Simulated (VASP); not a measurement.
# TiPd (CsCl type) (Pm-3m) in VASP: further runs, part 2 of 2

VASP 6.6.1. Earlier steps stand in the parts before.

## Step 4: Relaxation of cell and atoms, r2SCAN

This run uses another cell than the first one, of 16.08 Å³/atom.

Contents of POSCAR:

```
TiPd
1.0
    3.1800000000      0.0000000000      0.0000000000
    0.0000000000      3.1800000000      0.0000000000
    0.0000000000      0.0000000000      3.1800000000
Ti Pd
1 1
Direct
    0.0000000000      0.0000000000      0.0000000000
    0.5000000000      0.5000000000      0.5000000000
```

Contents of INCAR.step1:

```
PREC = Accurate ; ENCUT = 600
ISMEAR = -1 ; SIGMA = 0.05
LREAL = F ; LASPH = T
NELM = 80 ; GGA = PE
ALGO = Normal ; EDIFF = 1E-4
LWAVE = T ; LCHARG = F
```

Contents of INCAR.step2:

```
PREC = Accurate ; ENCUT = 600
EDIFF = 1E-7 ; ISMEAR = -1
SIGMA = 0.05 ; LREAL = F
LASPH = T ; NELM = 80
ALGO = Normal ; ISIF = 3
LWAVE = F ; LCHARG = F
METAGGA = R2SCAN ; LMIXTAU = T
IBRION = 2 ; NSW = 60
EDIFFG = -0.005 ; ISTART = 1
```

Contents of KPOINTS:

```
Automatic mesh
0
Gamma
  14 14 14
```

Potentials or basis: VASP PAW PBE potentials, release 64 (Ti_sv, Pd).

The run is started by

```sh
$ cat potpaw_PBE.64/Ti_sv/POTCAR potpaw_PBE.64/Pd/POTCAR > POTCAR
$ cp INCAR.step1 INCAR
$ mpirun -np 1 vasp_std > vasp.out
$ cp INCAR.step2 INCAR
$ mpirun -np 1 vasp_std > vasp.out
```

OUTCAR:

```text
PREC = Accurate
   ENCUT = 600
   EDIFF = 1E-7
   ISMEAR = -1
   LREAL = F
   LASPH = T
   NELM = 80
   ISIF = 3
   METAGGA = R2SCAN
   IBRION = 2
   NSW = 60
   EDIFFG = -0.005
   ISTART = 1

 ion  position               nearest neighbor table
   1  0.000  0.000  0.000-   2 2.75   2 2.75   2 2.75   2 2.75   2 2.75   2 2.75   2 2.75   2 2.75

   2  0.500  0.500  0.500-   1 2.75   1 2.75   1 2.75   1 2.75   1 2.75   1 2.75   1 2.75   1 2.75

  LATTYP: Found a simple cubic cell.
 ALAT       =     3.1800000000

  Lattice vectors:

 A1 = (   3.1800000000,   0.0000000000,   0.0000000000)
 A2 = (   0.0000000000,   3.1800000000,   0.0000000000)
 A3 = (   0.0000000000,   0.0000000000,   3.1800000000)

Analysis of symmetry for initial positions (statically):
=====================================================================
 Subroutine PRICEL returns:
 Original cell was already a primitive cell.

 Routine SETGRP: Setting up the symmetry group for a
 simple cubic supercell.

 Subroutine GETGRP returns: Found 48 space group operations
 (whereof 48 operations were pure point group operations)
 out of a pool of 48 trial point group operations.

The static configuration has the point symmetry O_h .

Analysis of symmetry for dynamics (positions and initial velocities):
=====================================================================
 Subroutine PRICEL returns:
 Original cell was already a primitive cell.

 Routine SETGRP: Setting up the symmetry group for a
 simple cubic supercell.

 Subroutine GETGRP returns: Found 48 space group operations
 (whereof 48 operations were pure point group operations)
 out of a pool of 48 trial point group operations.

The dynamic configuration has the point symmetry O_h .

 Subroutine INISYM returns: Found 48 space group operations
 (whereof 48 operations are pure point group operations),
 and found     1 'primitive' translations

----------------------------------------------------------------------------------------

                                     Primitive cell

  volume of cell :      32.1574

  direct lattice vectors                    reciprocal lattice vectors
     3.180000000  0.000000000  0.000000000     0.314465409  0.000000000  0.000000000
     0.000000000  3.180000000  0.000000000     0.000000000  0.314465409  0.000000000
     0.000000000  0.000000000  3.180000000     0.000000000  0.000000000  0.314465409

  length of vectors
     3.180000000  3.180000000  3.180000000     0.314465409  0.314465409  0.314465409

  position of ions in fractional coordinates (direct lattice)
     0.000000000  0.000000000  0.000000000
     0.500000000  0.500000000  0.500000000

  ion indices of the primitive-cell ions
   primitive index   ion index
                 1           1
                 2           2

----------------------------------------------------------------------------------------

 KPOINTS: Automatic mesh

Automatic generation of k-mesh.
 Grid dimensions read from file:
 generate k-points for:   14   14   14

 Generating k-lattice:

  Cartesian coordinates                     Fractional coordinates (reciprocal lattice)
     0.022461815  0.000000000  0.000000000     0.071428571  0.000000000  0.000000000
     0.000000000  0.022461815  0.000000000     0.000000000  0.071428571  0.000000000
     0.000000000  0.000000000  0.022461815     0.000000000  0.000000000  0.071428571

  Length of vectors
     0.022461815  0.022461815  0.022461815

  Shift w.r.t. Gamma in fractional coordinates (k-lattice)
     0.000000000  0.000000000  0.000000000
[... 43 lines left out ...]
   ISTART =      1    job   : 0-new  1-cont  2-samecut
   ICHARG =      0    charge: 1-file 2-atom 10-const
   ISPIN  =      1    spin polarized calculation?
   LNONCOLLINEAR =      F non collinear calculations
   LSORBIT =      F    spin-orbit coupling
   LASPH  =      T    aspherical Exc in radial PAW
   ENCUT  =  600.0 eV  44.10 Ry    6.64 a.u.   6.35  6.35  6.35*2*pi/ulx,y,z
   NELM   =     80;   NELMIN=  2; NELMDL=  0     # of ELM steps
   EDIFF  = 0.1E-06   stopping-criterion for ELM
   LREAL  =      F    real-space projection
   EDIFFG = -.5E-02   stopping-criterion for IOM
   NSW    =     60    number of steps for IOM
   IBRION =      2    ionic relax: 0-MD 1-quasi-New 2-CG
   NFREE  =      1    steps in history (QN), initial steepest desc. (CG)
   ISIF   =      3    stress and relaxation
   ISYM   =      2    0-nonsym 1-usesym 2-fastsym
   POTIM  = 0.5000    time-step for ionic-motion
   TEBEG  =    0.0;   TEEND  =   0.0 temperature during run
   PSTRESS=    0.0 pullay stress
   NELECT =      22.0000    total number of electrons
   NUPDOWN=      -1.0000    fix difference up-down
   EMIN   =  10.00;   EMAX   =-10.00  energy-range for DOS
   EFERMI =   0.00;   METHOD = LEGACY
   ISMEAR =    -1;   SIGMA  =   0.05  broadening in eV -4-tet -1-fermi 0-gaus
   EFERMI_NEDOS =   21; number of points for ismear=-14 and -15
   IALGO  =     38    algorithm
   IMIX   =      4    mixing-type and parameters
     AMIX     =   0.40;   BMIX     =  1.00
     AMIX_MAG =   1.60;   BMIX_MAG =  1.00
  volume/ion in A,a.u.               =      16.08       108.50
  Fermi-wavevector in a.u.,A,eV,Ry     =   1.442520  2.725968 28.311885  2.080865
  Thomas-Fermi vector in A             =   2.561031
   LORBIT       =      0    0 simple, 1 ext, 2 COOP (PROOUT), +10 PAW based schemes
   METAGGA = R2SCAN    functional components
   LHFCALC =     F    Hartree Fock is set to
   AEXX    =    0.0000 exact exchange contribution
   IVDW    =     0    specifies the selected vdW correction
   LEPSILON=     F    determine dielectric tensor
   LRPA    =     F    only Hartree local field effects (RPA)
 conjugate gradient relaxation of ions
 non-spin polarized calculation
  energy-cutoff  :      600.00
  volume of cell :       32.16
 maximum number of plane-waves:      1108
 NGX is ok and might be reduce to    28
   NGX = 13   NGY = 13   NGZ = 13

--------------------------------------- Ionic step        1  -------------------------------------------

 number of electron      21.9999999 magnetization

 Free energy of the ion-electron system (eV)
  ---------------------------------------------------
  ext. energy  EPLUGINS =         0.00000000
  ---------------------------------------------------
  free energy    TOTEN  =       -36.84555092 eV

  energy without entropy =      -36.81837028  energy(sigma->0) =      -36.83196060

------------------------ aborting loop because EDIFF is reached ----------------------------------------

  FORCE on cell =-STRESS in cart. coord.  units (eV):
  Direction    XX          YY          ZZ          XY          YZ          ZX
  --------------------------------------------------------------------------------------
  -------------------------------------------------------------------------------------
  Total       -0.6263898     -0.6263898     -0.6263898      0.0000000     -0.0000000      0.0000000
  in kB      -31.2085710    -31.2085710    -31.2085710      0.0000000     -0.0000000      0.0000000
  external PRESSURE =     -31.2085710 kB  Pullay stress =       0.0000000 kB
[... 23 lines left out ...]
--------------------------------------- Ionic step        2  -------------------------------------------

 number of electron      22.0000001 magnetization

 E-fermi :  10.3206     XC(G=0): -13.5885

 val. band max:       10.3150765425   @ k =   0.3571   0.1429   0.0714
 cond. band min:      10.3237246904   @ k =   0.3571   0.2857   0.1429
 fundamental gap:      0.0086481479
 Fermi energy:        10.3205709283

 k-point     1 :       0.0000    0.0000    0.0000
  band No.  band energies     occupation
      1     -49.6328      2.00000
      2     -24.7358      2.00000
      3     -24.7358      2.00000
      4     -24.7358      2.00000
      5       2.3460      2.00000
      6       4.5869      2.00000
      7       4.5869      2.00000
      8       6.9637      2.00000
      9       6.9637      2.00000
     10       6.9637      2.00000
     11      10.8497      0.00005
     12      10.8497      0.00005
     13      12.6277      0.00000
     14      12.6277      0.00000
[... 450 lines left out ...]
--------------------------------------- Ionic step        3  -------------------------------------------

 number of electron      22.0000001 magnetization

 Free energy of the ion-electron system (eV)
  ---------------------------------------------------
  ext. energy  EPLUGINS =         0.00000000
  ---------------------------------------------------
  free energy    TOTEN  =       -36.85175836 eV

  energy without entropy =      -36.82481651  energy(sigma->0) =      -36.83828743

 E-fermi :   9.9415     XC(G=0): -13.4279

 val. band max:        9.9376827267   @ k =   0.3571   0.2857   0.1429
 cond. band min:       9.9554596043   @ k =   0.5000   0.4286   0.0000
 fundamental gap:      0.0177768777
 Fermi energy:         9.9414707359

 k-point     1 :       0.0000    0.0000    0.0000
  band No.  band energies     occupation
      1     -50.0610      2.00000
      2     -25.1647      2.00000
      3     -25.1647      2.00000
      4     -25.1647      2.00000
      5       2.1102      2.00000
      6       4.4066      2.00000
      7       4.4066      2.00000
      8       6.6820      2.00000
      9       6.6820      2.00000
     10       6.6820      2.00000
     11      10.4571      0.00007
     12      10.4571      0.00007
     13      12.1618      0.00000
     14      12.1618      0.00000
[... 444 lines left out ...]
  FREE ENERGIE OF THE ION-ELECTRON SYSTEM (eV)
  ---------------------------------------------------
  free  energy   TOTEN  =       -36.8517583577 eV

  energy  without entropy=      -36.8248165094  energy(sigma->0) =      -36.83828743

 reached required accuracy - stopping structural energy minimisation
```

OUTCAR.step1:

```text
PREC = Accurate
   ENCUT = 600
   ISMEAR = -1
   LREAL = F
   LASPH = T
   NELM = 80
[... 652 lines left out ...]
 -----------------------------------------------------------------------------------
      0.00000      0.00000      0.00000         0.000000      0.000000      0.000000
      1.59000      1.59000      1.59000         0.000000      0.000000      0.000000
 -----------------------------------------------------------------------------------
    total drift:                                0.000000      0.000000      0.000000

  FREE ENERGIE OF THE ION-ELECTRON SYSTEM (eV)
  ---------------------------------------------------
  free  energy   TOTEN  =       -13.9895945569 eV

  energy  without entropy=      -13.9592296302  energy(sigma->0) =      -13.97441209
```

OSZICAR.step1:

```text
N       E                     dE             d eps       ncg     rms          rms(c)
DAV:   1     0.191564643211E+03    0.19156E+03   -0.12681E+04  3600   0.186E+03
DAV:   2    -0.576434901042E+01   -0.19733E+03   -0.19380E+03  3908   0.433E+02
DAV:   3    -0.159622835376E+02   -0.10198E+02   -0.10046E+02  5586   0.953E+01
DAV:   4    -0.161883772733E+02   -0.22609E+00   -0.22585E+00  4065   0.129E+01
DAV:   5    -0.161975190459E+02   -0.91418E-02   -0.91407E-02  5332   0.216E+00    0.107E+01
DAV:   6    -0.147310720109E+02    0.14664E+01   -0.17302E+01  4660   0.391E+01    0.836E+00
DAV:   7    -0.141862717764E+02    0.54480E+00   -0.95383E+00  4430   0.267E+01    0.339E+00
DAV:   8    -0.139879810492E+02    0.19829E+00   -0.86105E-01  4714   0.905E+00    0.988E-01
DAV:   9    -0.139931165599E+02   -0.51355E-02   -0.80836E-02  5068   0.223E+00    0.637E-01
DAV:  10    -0.139896446727E+02    0.34719E-02   -0.20261E-02  4648   0.158E+00    0.126E-01
DAV:  11    -0.139895945569E+02    0.50116E-04   -0.46414E-04  3719   0.259E-01
   1 F= -.13989595E+02 E0= -.13974412E+02  d E =-.303649E-01
```

Wall time 5.7 min (1 thread of Intel Xeon 6975P-C (Granite Rapids), shared host); peak memory 0.24 GiB.

Results:

```yaml
Free_energy: -36.8518 eV
Relaxed_volume: 15.77 Å³/atom
Relaxed_cell: a = 3.159 Å, b = 3.159 Å, c = 3.159 Å, α = 90.00°, β = 90.00°, γ = 90.00°
Space_group_after_relaxing_to_0.1_Å: Pm-3m (No. 221)
Energy_gained_by_relaxing: 3.1 meV/atom
Ionic_steps: 3
Pressure_after_relaxing: 0.0 GPa
Band_gap_on_the_k_mesh: zero (bands 11 and 12 overlap by 2.36 eV)
```

The path:
```tsv
step	energy change (eV)	largest force (eV/Å)	pressure (GPa)	volume (Å³)
1	0.0000	0.0000	-3.12	32.16
2	0.0051	0.0000	4.58	30.72
3	-0.0062	0.0000	-0.01	31.53
```

Final structure:
```xyz
2
Lattice="3.1593 0.0000 0.0000 0.0000 3.1593 0.0000 0.0000 0.0000 3.1593" Properties=species:S:1:pos:R:3 pbc="T T T"
Ti    0.0000    0.0000    0.0000
Pd    1.5797    1.5797    1.5797
```

Caveat: the PAW data sets were made with another functional, which shifts forces and pressure a little.

## Step 5: Overview

```tsv
task	level	U	cell	cutoff (eV)	gap on the mesh (eV)	pressure (GPa)
single point	r2SCAN	-	a = 3.155 Å, 2 atoms	520	none	0.6
single point	r2SCAN+U	Ti d U = 8.0 eV	a = 3.224 Å, 2 atoms	520	none	0.7
relaxation of cell and atoms	r2SCAN	-	relaxed from a = 3.180 Å, 2 atoms	600	none	0.0
```

Alike in all rows: potentials or basis VASP PAW PBE potentials, release 64 (Ti_sv, Pd); no spin polarisation; k mesh 14 × 14 × 14; smearing fermi-dirac 0.05 eV.

Caveats: the PAW data sets were made with another functional, which shifts forces and pressure a little; U without spin polarisation on a metal has little footing (at least some runs); the U is typed as a test and isn't derived for this compound (at least some runs).

Absolute energies hang on the potentials; compare differences alone.

The gap in the log of VASP goes by the Fermi energy; the results here count the filled bands.